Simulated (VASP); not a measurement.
VASP runs on GaBi (space group P4_2/mmc) share one base input (PBE GGA, plane waves, VASP's PBE PAW potentials (set 64)) and change the settings named in each case.

POSCAR:
```
GaBi
1
    4.1837180000     0.0000000000     0.0000000000
    0.0000000000     4.1837180000     0.0000000000
    0.0000000000     0.0000000000     7.3667200000
Ga Bi
2 2
Direct
  0.0000000000   0.5000000000   0.0000000000
  0.5000000000   0.0000000000   0.5000000000
  0.0000000000   0.0000000000   0.2500000000
  0.0000000000   0.0000000000   0.7500000000
```

**KPOINTS**
```
K-points
0
G
  5 5 3
0 0 0
```

### INCAR
```
SYSTEM = GaBi
PREC = Accurate
ENCUT = 300
EDIFF = 1E-6
NELM = 100
ALGO = Normal
LREAL = .FALSE.
LASPH = .TRUE.
ISMEAR = -1
SIGMA = 0.1
GGA = PE
LMAXMIX = 4
LWAVE = .FALSE.
LCHARG = .FALSE.
ISIF = 2
```

POTCAR, in this order: Ga_d Bi_d (PBE.64 set). Program: vasp_std.

```tsv
change	E(σ→0) (eV/atom)	pressure (GPa)	−TS (eV)
base run	-3.0284	3.45	-0.0902
GGA = PS	-3.4284	1.19	-0.0894
GGA_COMPAT = .FALSE., LNONCOLLINEAR = .TRUE., LSORBIT = .TRUE., MAGMOM = 0.0 0.0 0.0 0.0 0.0 0.0 0.0 0.0 0.0 0.0 0.0 0.0, program vasp_ncl	-3.4331	4.23	-0.0764
KPOINTS 6×6×3 Γ-centred mesh	-3.0373	…	-0.0535
```

Problem. One entry is withheld; supply it.

Solution. 
- KPOINTS 6×6×3 Γ-centred mesh, pressure (GPa): 3.49

Energies of different potentials or functionals have different zeros.  Unless said otherwise, spin-orbit coupling is left out, though it shifts the bands of the heavy elements here. At 300 eV the pressure can carry a Pulay error. −TS is not converged with the k-mesh: it moves more from 5×5×3 to 6×6×3 than with PBEsol or spin-orbit coupling, so those smaller shifts in it mean little.

Left out are runs that ran out of time, are held back, or changed the cell or the kind of run, fixed moments of cells without a moment, rows past the twelfth, gaps on odd meshes, pressures of charged cells and columns that move by less than the noise.

The structure was generated: GaBi was put into an ordered model structure, which need not be its known phase. The cell was not relaxed at this level.
